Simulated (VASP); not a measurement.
# Be4Se3S (P1) in VASP: single point with PBEsol

Aim: the single point of Be4Se3S with PBEsol.

All numbers are computed with VASP 6.6.1; they aren't measurements. Logs are shortened: lines on timing, memory, paths and dates and some standing lists are left out, and cuts for length are marked.

### 1 The cell of the first run

The typed cell holds 64 atoms: a = 10.111 Å, b = 10.111 Å, c = 10.111 Å, α = 90.00°, β = 90.00°, γ = 90.00°.

### 2 Single point, PBEsol

Input file INCAR:

```
PREC = Accurate
ENCUT = 600
EDIFF = 1E-6
ISMEAR = -1
SIGMA = 0.05
LREAL = Auto
LASPH = T
NELM = 120
ALGO = Normal
ISIF = 2
LWAVE = F
LCHARG = T
GGA = PS
LELF = T
LVHAR = T
NBANDS = 166
ISYM = 0
GGA_COMPAT = F
```

Input file KPOINTS:

```
Automatic mesh
0
Gamma
  1 1 1
  0.25 0.25 0.25
```

Input file POSCAR:

```
Be4Se3S
1.0
   10.1107368330      0.0000000000      0.0000000000
    0.0000000000     10.1107368330      0.0000000000
    0.0000000000      0.0000000000     10.1107368330
Be Se S
32 24 8
Direct
    0.0044030000      0.9949610000      0.9965090000
    0.9950910000      0.0042760000      0.4964630000
    0.0044760000      0.4949320000      0.9964960000
    0.9950730000      0.5042650000      0.4964920000
    0.5044920000      0.9949700000      0.9965030000
    0.4950860000      0.0043310000      0.4965020000
    0.5044500000      0.4949580000      0.9965060000
    0.4950840000      0.5043220000      0.4964430000
    0.2451760000      0.2542770000      0.9964410000
    0.2544860000      0.2449780000      0.4964790000
    0.2451130000      0.7542840000      0.9964070000
    0.2545030000      0.7449660000      0.4964470000
    0.7451400000      0.2542850000      0.9964500000
    0.7545210000      0.2449740000      0.4964500000
    0.7451300000      0.7542400000      0.9964360000
    0.7544580000      0.7448780000      0.4964420000
    0.2545930000      0.0043930000      0.2534800000
    0.2449980000      0.9948210000      0.7534270000
    0.2546020000      0.5043940000      0.2534660000
    0.2450630000      0.4948350000      0.7534150000
    0.7546340000      0.0044020000      0.2535180000
    0.7450760000      0.9948300000      0.7534250000
    0.7546540000      0.5044050000      0.2534510000
    0.7450700000      0.4948530000      0.7535160000
    0.9951380000      0.2448710000      0.2534080000
    0.0046570000      0.2544100000      0.7535210000
    0.9951040000      0.7448710000      0.2533820000
    0.0046710000      0.7543900000      0.7534280000
    0.4951360000      0.2448890000      0.2534880000
    0.5046580000      0.2543690000      0.7534790000
    0.4950880000      0.7449080000      0.2534320000
    0.5046620000      0.7543850000      0.7534920000
    0.1251290000      0.1249290000      0.1252280000
    0.1251740000      0.1248390000      0.6252660000
    0.1250910000      0.6249150000      0.1252490000
    0.1251840000      0.6248370000      0.6252290000
    0.6251440000      0.1249290000      0.1252620000
    0.6252000000      0.1248630000      0.6252580000
    0.6250940000      0.6249200000      0.1252430000
    0.6251980000      0.6248210000      0.6252620000
    0.3751770000      0.3748430000      0.1252890000
    0.3751210000      0.3749180000      0.6252390000
    0.3751640000      0.8748370000      0.1252430000
    0.3750970000      0.8749240000      0.6252770000
    0.8752030000      0.3748220000      0.1252690000
    0.8751000000      0.3749190000      0.6253150000
    0.8751540000      0.8748330000      0.1252490000
    0.8751310000      0.8749080000      0.6252190000
    0.3751880000      0.1249020000      0.8751430000
    0.3751650000      0.6249260000      0.8751000000
    0.8751720000      0.1249130000      0.8751130000
    0.8751990000      0.6248880000      0.8751220000
    0.1251400000      0.3749480000      0.3751180000
    0.1251840000      0.8749160000      0.3751250000
    0.6252080000      0.3749450000      0.3751580000
    0.6251430000      0.8749190000      0.3751440000
    0.3752380000      0.1250230000      0.3753040000
    0.3752300000      0.6250090000      0.3752600000
    0.8752400000      0.1250010000      0.3752790000
    0.8752520000      0.6249880000      0.3752670000
    0.1252290000      0.3750110000      0.8753110000
    0.1251940000      0.8749810000      0.8753070000
    0.6252200000      0.3749690000      0.8753250000
    0.6252610000      0.8750070000      0.8753130000
```

Potentials or basis: VASP PAW PBE potentials, release 64 (Be, Se, S).

Started as:

```
$ cat potpaw_PBE.64/Be/POTCAR potpaw_PBE.64/Se/POTCAR potpaw_PBE.64/S/POTCAR > POTCAR
$ mpirun -np 1 vasp_std > vasp.out
```

OUTCAR:

```text
PREC = Accurate
   ENCUT = 600
   EDIFF = 1E-6
   ISMEAR = -1
   LREAL = Auto
   LASPH = T
   NELM = 120
   ISIF = 2
   GGA = PS
   ISYM = 0

 ion  position               nearest neighbor table
   1  0.004  0.995  0.997-  62 2.11  47 2.21  33 2.22  51 2.22
   2  0.995  0.004  0.496-  59 2.11  48 2.21  34 2.22  54 2.22
   3  0.004  0.495  0.996-  61 2.11  45 2.21  35 2.22  52 2.22
   4  0.995  0.504  0.496-  60 2.11  46 2.21  36 2.22  53 2.22
   5  0.504  0.995  0.997-  64 2.11  43 2.21  37 2.22  49 2.22
   6  0.495  0.004  0.497-  57 2.11  44 2.21  38 2.22  56 2.22
[... 56 lines left out ...]
  63  0.625  0.375  0.875-  24 2.11  13 2.11   7 2.11  30 2.12
  64  0.625  0.875  0.875-  22 2.11  15 2.11   5 2.11  32 2.12

IMPORTANT INFORMATION: All symmetrisations will be switched off!
NOSYMM: (Re-)initialisation of all symmetry stuff for point group C_1.

----------------------------------------------------------------------------------------

                                     Primitive cell

  volume of cell :    1033.5903

  direct lattice vectors                    reciprocal lattice vectors
    10.110736833  0.000000000  0.000000000     0.098904760  0.000000000  0.000000000
     0.000000000 10.110736833  0.000000000     0.000000000  0.098904760  0.000000000
     0.000000000  0.000000000 10.110736833     0.000000000  0.000000000  0.098904760

  length of vectors
    10.110736833 10.110736833 10.110736833     0.098904760  0.098904760  0.098904760

  position of ions in fractional coordinates (direct lattice)
     0.004403000  0.994961000  0.996509000
     0.995091000  0.004276000  0.496463000
     0.004476000  0.494932000  0.996496000
     0.995073000  0.504265000  0.496492000
     0.504492000  0.994970000  0.996503000
     0.495086000  0.004331000  0.496502000
[... 56 lines left out ...]
     0.625220000  0.374969000  0.875325000
     0.625261000  0.875007000  0.875313000

  ion indices of the primitive-cell ions
   primitive index   ion index
                 1           1
                 2           2
                 3           3
                 4           4
                 5           5
                 6           6
[... 56 lines left out ...]
                63          63
                64          64

----------------------------------------------------------------------------------------

 KPOINTS: Automatic mesh

Automatic generation of k-mesh.
 Grid dimensions read from file:
 generate k-points for:    1    1    1

 Generating k-lattice:

  Cartesian coordinates                     Fractional coordinates (reciprocal lattice)
     0.098904760  0.000000000  0.000000000     1.000000000  0.000000000  0.000000000
     0.000000000  0.098904760  0.000000000     0.000000000  1.000000000  0.000000000
     0.000000000  0.000000000  0.098904760     0.000000000  0.000000000  1.000000000

  Length of vectors
     0.098904760  0.098904760  0.098904760

  Shift w.r.t. Gamma in fractional coordinates (k-lattice)
     0.250000000  0.250000000  0.250000000

 Subroutine IBZKPT returns following result:
 ===========================================

 Found      4 irreducible k-points:

 Following reciprocal coordinates:
            Coordinates               Weight
  0.250000  0.250000  0.250000      2.000000
 -0.250000  0.250000  0.250000      2.000000
 -0.250000 -0.250000  0.250000      2.000000
  0.250000 -0.250000  0.250000      2.000000
   k-points           NKPTS =      4   k-points in BZ     NKDIM =      4   number of bands    NBANDS=    166
   number of dos      NEDOS =    301   number of ions     NIONS =     64
   total plane-waves  NPLWV = 592704
   dimension x,y,z NGX =    84 NGY =   84 NGZ =   84
   dimension x,y,z NGXF=   168 NGYF=  168 NGZF=  168
   ions per type =              32  24   8
   NGX,Y,Z   is equivalent  to a cutoff of  13.81, 13.81, 13.81 a.u.
   NGXF,Y,Z  is equivalent  to a cutoff of  27.62, 27.62, 27.62 a.u.
 SYSTEM =  unknown system
   PREC   = accura    normal or accurate (medium, high low for compatibility)
   ISTART =      0    job   : 0-new  1-cont  2-samecut
   ICHARG =      2    charge: 1-file 2-atom 10-const
   ISPIN  =      1    spin polarized calculation?
   LNONCOLLINEAR =      F non collinear calculations
   LSORBIT =      F    spin-orbit coupling
   LASPH  =      T    aspherical Exc in radial PAW
   ENCUT  =  600.0 eV  44.10 Ry    6.64 a.u.  20.19 20.19 20.19*2*pi/ulx,y,z
   NELM   =    120;   NELMIN=  2; NELMDL= -5     # of ELM steps
   EDIFF  = 0.1E-05   stopping-criterion for ELM
   LREAL  =      T    real-space projection
   EDIFFG = 0.1E-04   stopping-criterion for IOM
   NSW    =      0    number of steps for IOM
   IBRION =     -1    ionic relax: 0-MD 1-quasi-New 2-CG
   NFREE  =      0    steps in history (QN), initial steepest desc. (CG)
   ISIF   =      2    stress and relaxation
   ISYM   =      0    0-nonsym 1-usesym 2-fastsym
   POTIM  = 0.5000    time-step for ionic-motion
   TEBEG  =    0.0;   TEEND  =   0.0 temperature during run
   PSTRESS=    0.0 pullay stress
   NELECT =     256.0000    total number of electrons
   NUPDOWN=      -1.0000    fix difference up-down
   EMIN   =  10.00;   EMAX   =-10.00  energy-range for DOS
   EFERMI =   0.00;   METHOD = LEGACY
   ISMEAR =    -1;   SIGMA  =   0.05  broadening in eV -4-tet -1-fermi 0-gaus
   EFERMI_NEDOS =   21; number of points for ismear=-14 and -15
   IALGO  =     38    algorithm
   IMIX   =      4    mixing-type and parameters
     AMIX     =   0.40;   BMIX     =  1.00
     AMIX_MAG =   1.60;   BMIX_MAG =  1.00
  volume/ion in A,a.u.               =      16.15       108.98
  Fermi-wavevector in a.u.,A,eV,Ry     =   1.028108  1.942842 14.381437  1.057006
  Thomas-Fermi vector in A             =   2.162087
   LORBIT       =      0    0 simple, 1 ext, 2 COOP (PROOUT), +10 PAW based schemes
   GGA     = PS    functional components
   LHFCALC =     F    Hartree Fock is set to
   AEXX    =    0.0000 exact exchange contribution
   IVDW    =     0    specifies the selected vdW correction
   LEPSILON=     F    determine dielectric tensor
   LRPA    =     F    only Hartree local field effects (RPA)
 non-spin polarized calculation
  energy-cutoff  :      600.00
  volume of cell :     1033.59
 maximum number of plane-waves:     34484
 NGX is ok and might be reduce to    84
   NGX = 41   NGY = 41   NGZ = 41

 number of electron     255.9999993 magnetization

 Free energy of the ion-electron system (eV)
  ---------------------------------------------------
  ext. energy  EPLUGINS =         0.00000000
  ---------------------------------------------------
  free energy    TOTEN  =      -310.83550236 eV

  energy without entropy =     -310.83550236  energy(sigma->0) =     -310.83550236

 E-fermi :   4.6663     XC(G=0):  -9.7037

 val. band max:        3.4019618118   @ k =   0.2500  -0.2500   0.2500
 cond. band min:       6.6249698920   @ k =   0.2500   0.2500   0.2500
 fundamental gap:      3.2230080802
 Fermi energy:         4.6663033308

 k-point     1 :       0.2500    0.2500    0.2500
  band No.  band energies     occupation
      1     -10.1324      2.00000
      2      -9.7276      2.00000
      3      -9.7274      2.00000
      4      -9.7273      2.00000
      5      -9.3869      2.00000
      6      -9.3867      2.00000
[... 132 lines left out ...]
    139       8.2060      0.00000
    140       8.2062      0.00000

 k-point     2 :      -0.2500    0.2500    0.2500
  band No.  band energies     occupation
      1     -10.1325      2.00000
      2      -9.7276      2.00000
      3      -9.7275      2.00000
      4      -9.7273      2.00000
      5      -9.3869      2.00000
      6      -9.3867      2.00000
[... 132 lines left out ...]
    139       8.2017      0.00000
    140       8.2029      0.00000

 k-point     3 :      -0.2500   -0.2500    0.2500
  band No.  band energies     occupation
      1     -10.1325      2.00000
      2      -9.7275      2.00000
      3      -9.7275      2.00000
      4      -9.7273      2.00000
      5      -9.3868      2.00000
      6      -9.3867      2.00000
[... 132 lines left out ...]
    139       8.2027      0.00000
    140       8.2047      0.00000

 k-point     4 :       0.2500   -0.2500    0.2500
  band No.  band energies     occupation
      1     -10.1325      2.00000
      2      -9.7276      2.00000
      3      -9.7274      2.00000
      4      -9.7273      2.00000
      5      -9.3869      2.00000
      6      -9.3867      2.00000
[... 132 lines left out ...]
    139       8.2014      0.00000
    140       8.2029      0.00000
 [bands above 140 left out]

------------------------ aborting loop because EDIFF is reached ----------------------------------------

  FORCE on cell =-STRESS in cart. coord.  units (eV):
  Direction    XX          YY          ZZ          XY          YZ          ZX
  --------------------------------------------------------------------------------------
  -------------------------------------------------------------------------------------
  Total        1.8696733      1.8752207      1.5532903     -0.4231123     -0.5400489     -0.4508723
  in kB        2.8981969      2.9067960      2.4077688     -0.6558701     -0.8371344     -0.6989010
  external PRESSURE =       2.7375872 kB  Pullay stress =       0.0000000 kB

 VOLUME and BASIS-vectors are now :
 -----------------------------------------------------------------------------
  energy-cutoff  :      600.00
  volume of cell :     1033.59
      direct lattice vectors                 reciprocal lattice vectors
    10.110736833  0.000000000  0.000000000     0.098904760  0.000000000  0.000000000
     0.000000000 10.110736833  0.000000000     0.000000000  0.098904760  0.000000000
     0.000000000  0.000000000 10.110736833     0.000000000  0.000000000  0.098904760

 POSITION                                       TOTAL-FORCE (eV/Angst)
 -----------------------------------------------------------------------------------
      0.04452     10.05979     10.07544         0.038061      0.015752      0.014237
     10.06110      0.04323      5.01961         0.025267      0.031679      0.015134
      0.04526      5.00413     10.07531         0.034010      0.016980      0.016109
     10.06092      5.09849      5.01990         0.024056      0.031588      0.015270
      5.10079     10.05988     10.07538         0.034088      0.014929      0.016375
      5.00568      0.04379      5.02000         0.024015      0.028419      0.015411
[... 56 lines left out ...]
      6.32143      3.79121      8.85018        -0.032132     -0.027330     -0.019744
      6.32185      8.84697      8.85006        -0.033361     -0.031868     -0.021029
 -----------------------------------------------------------------------------------
    total drift:                                0.014317     -0.006561      0.021274

  FREE ENERGIE OF THE ION-ELECTRON SYSTEM (eV)
  ---------------------------------------------------
  free  energy   TOTEN  =      -310.8355023595 eV

  energy  without entropy=     -310.8355023594  energy(sigma->0) =     -310.83550236
```

Run time: 48 min. Hardware: 1 thread of Intel Xeon 8259CL, shared host; peak memory 1.4 GiB.

What came out:

```yaml
Free_energy: -310.8355 eV
Pressure: 0.3 GPa
Largest_force: 0.051 eV/Å
Band_gap_on_the_k_mesh: 3.22 eV
```

Forces on the atoms (eV/Å):
```
Be   0.038  0.016  0.014
Be   0.025  0.032  0.015
Be   0.034  0.017  0.016
Be   0.024  0.032  0.015
Be   0.034  0.015  0.016
Be   0.024  0.028  0.015
Be   0.034  0.016  0.014
Be   0.025  0.029  0.017
Be   0.021  0.031  0.017
Be   0.032  0.015  0.016
Be   0.022  0.029  0.020
Be   0.033  0.015  0.018
Be   0.023  0.029  0.018
Be   0.033  0.016  0.019
Be   0.023  0.032  0.017
Be   0.036  0.021  0.017
Be   0.032  0.028  0.025
Be   0.029  0.023  0.030
Be   0.029  0.027  0.026
Be   0.025  0.022  0.027
Be   0.027  0.025  0.023
Be   0.026  0.022  0.026
Be   0.027  0.026  0.026
Be   0.024  0.020  0.024
Be   0.022  0.019  0.029
Be   0.028  0.025  0.023
Be   0.023  0.021  0.030
Be   0.026  0.026  0.028
Be   0.023  0.019  0.025
Be   0.026  0.028  0.026
Be   0.023  0.018  0.026
Be   0.028  0.028  0.024
Se  -0.022 -0.028 -0.025
Se  -0.032 -0.014 -0.028
Se  -0.017 -0.025 -0.028
Se  -0.029 -0.016 -0.027
Se  -0.022 -0.026 -0.024
Se  -0.030 -0.018 -0.028
Se  -0.019 -0.026 -0.024
Se  -0.033 -0.016 -0.025
Se  -0.030 -0.017 -0.027
Se  -0.020 -0.026 -0.023
Se  -0.031 -0.014 -0.027
Se  -0.019 -0.027 -0.026
Se  -0.033 -0.015 -0.029
Se  -0.020 -0.027 -0.027
Se  -0.031 -0.016 -0.024
Se  -0.025 -0.029 -0.024
Se  -0.029 -0.022 -0.017
Se  -0.027 -0.024 -0.012
Se  -0.028 -0.021 -0.013
Se  -0.027 -0.018 -0.013
Se  -0.025 -0.023 -0.010
Se  -0.029 -0.020 -0.013
Se  -0.028 -0.020 -0.015
Se  -0.026 -0.020 -0.012
S   -0.032 -0.031 -0.022
S   -0.031 -0.030 -0.019
S   -0.029 -0.029 -0.020
S   -0.032 -0.030 -0.020
S   -0.028 -0.032 -0.020
S   -0.032 -0.028 -0.020
S   -0.032 -0.027 -0.020
S   -0.033 -0.032 -0.021
```

Caveat: the PAW data sets were made with another functional, which shifts forces and pressure a little; a shifted mesh leaves out Γ, where band edges can lie.
